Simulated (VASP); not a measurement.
# CdAu (P4_2/ncm) in VASP: single point with PBE

Aim: the single point of CdAu with PBE.

Program: VASP 6.6.1. These are calculated values, not measurements. Logs are shortened: lines on timing, memory, paths and dates and some standing lists are left out, and cuts for length are marked.

## Step 1: The cell of the first run

Symmetry: P4_2/ncm, No. 138, tetragonal system. The conventional cell has a = 3.805 Å, b = 3.805 Å, c = 12.010 Å, α = 90.00°, β = 90.00°, γ = 90.00°. Au (site symmetry 2/m) has 2 Cd at 2.28 Å and 4 Au at 2.69 Å within 3.0 Å. Within 3.0 Å of Cd (site symmetry 2mm) lie 2 Au at 2.28 Å.

## Step 2: Single point, PBE

Input file POSCAR:

```
CdAu
1.0
    3.8051810000      0.0000000000      0.0000000000
    0.0000000000      3.8051810000      0.0000000000
    0.0000000000      0.0000000000     12.0103770000
Au Cd
4 4
Direct
    0.0000000000      0.0000000000      0.0000000000
    0.5000000000      0.0000000000      0.5000000000
    0.5000000000      0.5000000000      0.0000000000
    0.0000000000      0.5000000000      0.5000000000
    0.2500000000      0.2500000000      0.1530000000
    0.2500000000      0.2500000000      0.6530000000
    0.7500000000      0.7500000000      0.3470000000
    0.7500000000      0.7500000000      0.8470000000
```

Input file INCAR.step1:

```
SYSTEM = CdAu
ALGO     = Normal         ! electronic algorithm
EDIFF    = 1E-6           ! SCF threshold, eV
ENCUT    = 400            ! plane-wave cutoff, eV
GGA      = PE             ! functional
GGA_COMPAT= .False.      
ISIF     = 2              ! what is computed and relaxed
ISMEAR   = -1             ! smearing method
LASPH    = .True.         ! aspherical terms in the spheres
LCHARG   = .True.         ! write CHGCAR
LMAXMIX  = 4              ! l up to which the mixer works
LORBIT   = 11             ! projections on sites
LREAL    = .False.        ! projectors in reciprocal space
LWAVE    = .False.        ! write WAVECAR
NBANDS   = 56             ! bands
NEDOS    = 2001           ! points of the DOS
NELM     = 120            ! most SCF steps
PREC     = Accurate       ! precision mode
SIGMA    = 0.1            ! smearing width, eV
```

Input file KPOINTS.step1:

```
k-points
0
Gamma
  9 9 3
  0 0 0
```

Input file INCAR.step2:

```
SYSTEM = CdAu
ALGO     = Normal         ! electronic algorithm
EDIFF    = 1E-6           ! SCF threshold, eV
ENCUT    = 400            ! plane-wave cutoff, eV
GGA      = PE             ! functional
GGA_COMPAT= .False.      
ICHARG   = 11             ! starting density
ISIF     = 2              ! what is computed and relaxed
ISMEAR   = -5             ! smearing method
LASPH    = .True.         ! aspherical terms in the spheres
LCHARG   = .False.        ! write CHGCAR
LMAXMIX  = 4              ! l up to which the mixer works
LORBIT   = 11             ! projections on sites
LREAL    = .False.        ! projectors in reciprocal space
LWAVE    = .False.        ! write WAVECAR
NBANDS   = 56             ! bands
NEDOS    = 2001           ! points of the DOS
NELM     = 120            ! most SCF steps
PREC     = Accurate       ! precision mode
SIGMA    = 0.1            ! smearing width, eV
```

Input file KPOINTS.step2:

```
k-points
0
Gamma
  14 14 5
  0 0 0
```

Potentials or basis: VASP PAW PBE potentials, release 64 (Au, Cd).

Run with:

```console
$ cat potpaw_PBE.64/Au/POTCAR potpaw_PBE.64/Cd/POTCAR > POTCAR
$ cp INCAR.step1 INCAR
$ cp KPOINTS.step1 KPOINTS
$ mpirun -np 1 vasp_std > vasp.out
$ cp INCAR.step2 INCAR
$ cp KPOINTS.step2 KPOINTS
$ mpirun -np 1 vasp_std > vasp.out
```

OUTCAR:

```text
SYSTEM = CdAu
   EDIFF = 1E-6
   ENCUT = 400
   GGA = PE
   ICHARG = 11
   ISIF = 2
   ISMEAR = -5
   LASPH = .True.
   LORBIT = 11
   LREAL = .False.
   NELM = 120
   PREC = Accurate

 ion  position               nearest neighbor table
   1  0.000  0.000  0.000-   5 2.28   8 2.28   3 2.69   3 2.69   3 2.69   3 2.69   5 3.53   8 3.53
                             5 3.53   8 3.53
   2  0.500  0.000  0.500-   6 2.28   7 2.28   4 2.69   4 2.69   4 2.69   4 2.69   6 3.53   6 3.53
                             7 3.53   7 3.53
   3  0.500  0.500  0.000-   5 2.28   8 2.28   1 2.69   1 2.69   1 2.69   1 2.69   8 3.53   5 3.53
                             8 3.53   5 3.53
   4  0.000  0.500  0.500-   6 2.28   7 2.28   2 2.69   2 2.69   2 2.69   2 2.69   7 3.53   7 3.53
                             6 3.53   6 3.53
   5  0.250  0.250  0.153-   1 2.28   3 2.28   1 3.53   1 3.53   3 3.53   3 3.53   7 3.56   7 3.56
                             7 3.56   7 3.56
   6  0.250  0.250  0.653-   2 2.28   4 2.28   4 3.53   2 3.53   4 3.53   2 3.53   8 3.56   8 3.56
                             8 3.56   8 3.56
   7  0.750  0.750  0.347-   2 2.28   4 2.28   2 3.53   4 3.53   2 3.53   4 3.53   5 3.56   5 3.56
                             5 3.56   5 3.56
   8  0.750  0.750  0.847-   1 2.28   3 2.28   3 3.53   3 3.53   1 3.53   1 3.53   6 3.56   6 3.56
                             6 3.56   6 3.56

  LATTYP: Found a simple tetragonal cell.
 ALAT       =     3.8051810000
 C/A-ratio  =     3.1563221303

  Lattice vectors:

 A1 = (   3.8051810000,   0.0000000000,   0.0000000000)
 A2 = (   0.0000000000,   3.8051810000,   0.0000000000)
 A3 = (   0.0000000000,   0.0000000000,  12.0103770000)

Analysis of symmetry for initial positions (statically):
=====================================================================
 Subroutine PRICEL returns:
 Original cell was already a primitive cell.

 Routine SETGRP: Setting up the symmetry group for a
 simple tetragonal supercell.

 Subroutine GETGRP returns: Found 16 space group operations
 (whereof  4 operations were pure point group operations)
 out of a pool of 16 trial point group operations.

The static configuration has the point symmetry C_2h.
 The point group associated with its full space group is D_4h.

Analysis of symmetry for dynamics (positions and initial velocities):
=====================================================================
 Subroutine PRICEL returns:
 Original cell was already a primitive cell.

 Routine SETGRP: Setting up the symmetry group for a
 simple tetragonal supercell.

 Subroutine GETGRP returns: Found 16 space group operations
 (whereof  4 operations were pure point group operations)
 out of a pool of 16 trial point group operations.

The dynamic configuration has the point symmetry C_2h.
 The point group associated with its full space group is D_4h.

 Subroutine INISYM returns: Found 16 space group operations
 (whereof  4 operations are pure point group operations),
 and found     1 'primitive' translations

----------------------------------------------------------------------------------------

                                     Primitive cell

  volume of cell :     173.9031

  direct lattice vectors                    reciprocal lattice vectors
     3.805181000  0.000000000  0.000000000     0.262799588  0.000000000  0.000000000
     0.000000000  3.805181000  0.000000000     0.000000000  0.262799588  0.000000000
     0.000000000  0.000000000 12.010377000     0.000000000  0.000000000  0.083261333

  length of vectors
     3.805181000  3.805181000 12.010377000     0.262799588  0.262799588  0.083261333

  position of ions in fractional coordinates (direct lattice)
     0.000000000  0.000000000  0.000000000
     0.500000000  0.000000000  0.500000000
     0.500000000  0.500000000  0.000000000
     0.000000000  0.500000000  0.500000000
     0.250000000  0.250000000  0.153000000
     0.250000000  0.250000000  0.653000000
     0.750000000  0.750000000  0.347000000
     0.750000000  0.750000000  0.847000000

  ion indices of the primitive-cell ions
   primitive index   ion index
                 1           1
                 2           2
                 3           3
                 4           4
                 5           5
                 6           6
                 7           7
                 8           8

----------------------------------------------------------------------------------------

 KPOINTS: k-points

Automatic generation of k-mesh.
 Grid dimensions read from file:
 generate k-points for:   14   14    5

 Generating k-lattice:

  Cartesian coordinates                     Fractional coordinates (reciprocal lattice)
     0.018771399  0.000000000  0.000000000     0.071428571  0.000000000  0.000000000
     0.000000000  0.018771399  0.000000000     0.000000000  0.071428571  0.000000000
     0.000000000  0.000000000  0.016652267     0.000000000  0.000000000  0.200000000

  Length of vectors
     0.018771399  0.018771399  0.016652267

  Shift w.r.t. Gamma in fractional coordinates (k-lattice)
     0.000000000  0.000000000  0.000000000

 TETIRR: Found   1477 inequivalent tetrahedra from     5880

 Subroutine IBZKPT returns following result:
 ===========================================

 Found    108 irreducible k-points:

 Following reciprocal coordinates:
            Coordinates               Weight
  0.000000  0.000000  0.000000      1.000000
  0.071429  0.000000  0.000000      4.000000
  0.142857  0.000000  0.000000      4.000000
  0.214286  0.000000  0.000000      4.000000
  0.285714  0.000000  0.000000      4.000000
  0.357143  0.000000  0.000000      4.000000
[... 16 lines left out ...]
  0.285714  0.214286  0.000000      8.000000
  0.357143  0.214286  0.000000      8.000000
 [... further k-points ...]
   k-points           NKPTS =    108   k-points in BZ     NKDIM =    108   number of bands    NBANDS=     56
   number of dos      NEDOS =   2001   number of ions     NIONS =      8
   total plane-waves  NPLWV =  62720
   dimension x,y,z NGX =    28 NGY =   28 NGZ =   80
   dimension x,y,z NGXF=    56 NGYF=   56 NGZF=  160
   ions per type =               4   4
   NGX,Y,Z   is equivalent  to a cutoff of  12.23, 12.23, 11.07 a.u.
   NGXF,Y,Z  is equivalent  to a cutoff of  24.47, 24.47, 22.15 a.u.
 SYSTEM =  CdAu
   PREC   = accura    normal or accurate (medium, high low for compatibility)
   ISTART =      0    job   : 0-new  1-cont  2-samecut
   ICHARG =     11    charge: 1-file 2-atom 10-const
   ISPIN  =      1    spin polarized calculation?
   LNONCOLLINEAR =      F non collinear calculations
   LSORBIT =      F    spin-orbit coupling
   LASPH  =      T    aspherical Exc in radial PAW
   ENCUT  =  400.0 eV  29.40 Ry    5.42 a.u.   6.21  6.21 19.59*2*pi/ulx,y,z
   NELM   =    120;   NELMIN=  2; NELMDL=  0     # of ELM steps
   EDIFF  = 0.1E-05   stopping-criterion for ELM
   LREAL  =      F    real-space projection
   EDIFFG = 0.1E-04   stopping-criterion for IOM
   NSW    =      0    number of steps for IOM
   IBRION =     -1    ionic relax: 0-MD 1-quasi-New 2-CG
   NFREE  =      0    steps in history (QN), initial steepest desc. (CG)
   ISIF   =      2    stress and relaxation
   ISYM   =      2    0-nonsym 1-usesym 2-fastsym
   POTIM  = 0.5000    time-step for ionic-motion
   TEBEG  =    0.0;   TEEND  =   0.0 temperature during run
   PSTRESS=    0.0 pullay stress
   NELECT =      92.0000    total number of electrons
   NUPDOWN=      -1.0000    fix difference up-down
   EMIN   =  10.00;   EMAX   =-10.00  energy-range for DOS
   EFERMI =   0.00;   METHOD = LEGACY
   ISMEAR =    -5;   SIGMA  =   0.10  broadening in eV -4-tet -1-fermi 0-gaus
   EFERMI_NEDOS =   21; number of points for ismear=-14 and -15
   IALGO  =     38    algorithm
   IMIX   =      4    mixing-type and parameters
     AMIX     =   0.40;   BMIX     =  1.00
     AMIX_MAG =   1.60;   BMIX_MAG =  1.00
  volume/ion in A,a.u.               =      21.74       146.69
  Fermi-wavevector in a.u.,A,eV,Ry     =   1.324042  2.502076 23.852191  1.753087
  Thomas-Fermi vector in A             =   2.453605
   LORBIT       =     11    0 simple, 1 ext, 2 COOP (PROOUT), +10 PAW based schemes
   GGA     = PE    functional components
   LHFCALC =     F    Hartree Fock is set to
   AEXX    =    0.0000 exact exchange contribution
   IVDW    =     0    specifies the selected vdW correction
   LEPSILON=     F    determine dielectric tensor
   LRPA    =     F    only Hartree local field effects (RPA)
 non-spin polarized calculation
 Fermi weights with tetrahedron method with Bloechl corrections
  energy-cutoff  :      400.00
  volume of cell :      173.90
 maximum number of plane-waves:      3186
 NGX is ok and might be reduce to    28

 number of electron      91.9999918 magnetization

 Free energy of the ion-electron system (eV)
  ---------------------------------------------------
  ext. energy  EPLUGINS =         0.00000000
  ---------------------------------------------------
  free energy    TOTEN  =        -5.67219044 eV

  energy without entropy =       -5.67219044  energy(sigma->0) =       -5.67219044

 E-fermi :   4.8926     XC(G=0): -10.8473

 val. band max:        4.9752007008   @ k =   0.2143   0.2143   0.4000
 cond. band min:       4.6754774843   @ k =   0.3571   0.0000   0.0000
 fundamental gap:     -0.2997232166
 Fermi energy:         4.8926270145

 k-point     1 :       0.0000    0.0000    0.0000
  band No.  band energies     occupation
      1      -6.0663      2.00000
      2      -6.0441      2.00000
      3      -5.6426      2.00000
      4      -5.6426      2.00000
      5      -4.8460      2.00000
      6      -4.8460      2.00000
[... 1405 lines left out ...]
     55       9.8545      0.00000
     56      10.7329      0.00000

 [... further k-points ...]

------------------------ aborting loop because EDIFF is reached ----------------------------------------

  FORCE on cell =-STRESS in cart. coord.  units (eV):
  Direction    XX          YY          ZZ          XY          YZ          ZX
  --------------------------------------------------------------------------------------
  -------------------------------------------------------------------------------------
  Total       24.9304512     24.9304512     75.2355480      0.0000000      0.0000000     -0.0000000
  in kB      229.6854277    229.6854277    693.1486665      0.0000000      0.0000000     -0.0000000
  external PRESSURE =     384.1731739 kB  Pullay stress =       0.0000000 kB

 VOLUME and BASIS-vectors are now :
 -----------------------------------------------------------------------------
  energy-cutoff  :      400.00
  volume of cell :      173.90
      direct lattice vectors                 reciprocal lattice vectors
     3.805181000  0.000000000  0.000000000     0.262799588  0.000000000  0.000000000
     0.000000000  3.805181000  0.000000000     0.000000000  0.262799588  0.000000000
     0.000000000  0.000000000 12.010377000     0.000000000  0.000000000  0.083261333

 POSITION                                       TOTAL-FORCE (eV/Angst)
 -----------------------------------------------------------------------------------
      0.00000      0.00000      0.00000        -0.000000      0.000000      0.000000
      1.90259      0.00000      6.00519        -0.000000      0.000000      0.000000
      1.90259      1.90259      0.00000        -0.000000      0.000000      0.000000
      0.00000      1.90259      6.00519        -0.000000      0.000000      0.000000
      0.95130      0.95130      1.83759         0.000000     -0.000000     11.053834
      0.95130      0.95130      7.84278        -0.000000      0.000000     11.053834
      2.85389      2.85389      4.16760         0.000000     -0.000000    -11.053834
      2.85389      2.85389     10.17279        -0.000000      0.000000    -11.053834
 -----------------------------------------------------------------------------------
    total drift:                                0.000000      0.000000      0.000000

  FREE ENERGIE OF THE ION-ELECTRON SYSTEM (eV)
  ---------------------------------------------------
  free  energy   TOTEN  =        -5.6721904420 eV

  energy  without entropy=       -5.6721904420  energy(sigma->0) =       -5.67219044

 total charge

# of ion       s       p       d       tot
------------------------------------------
    1        0.720   0.478   8.832  10.030
    2        0.720   0.478   8.832  10.030
    3        0.720   0.478   8.832  10.030
    4        0.720   0.478   8.832  10.030
    5        0.632   0.353   9.569  10.554
    6        0.632   0.353   9.569  10.554
    7        0.632   0.353   9.569  10.554
    8        0.632   0.353   9.569  10.554
--------------------------------------------------
tot          5.408   3.326  73.602  82.336
```

Run time: 24 min. Hardware: 1 thread of Intel Xeon 8259CL, shared host; peak memory 0.57 GiB.

What came out:

```yaml
Valence_electrons_inside_the_program's_atomic_spheres: Au 10.03; Cd 10.55
```

Caveat: spin-orbit coupling is left out, which moves the levels of the heavy elements.
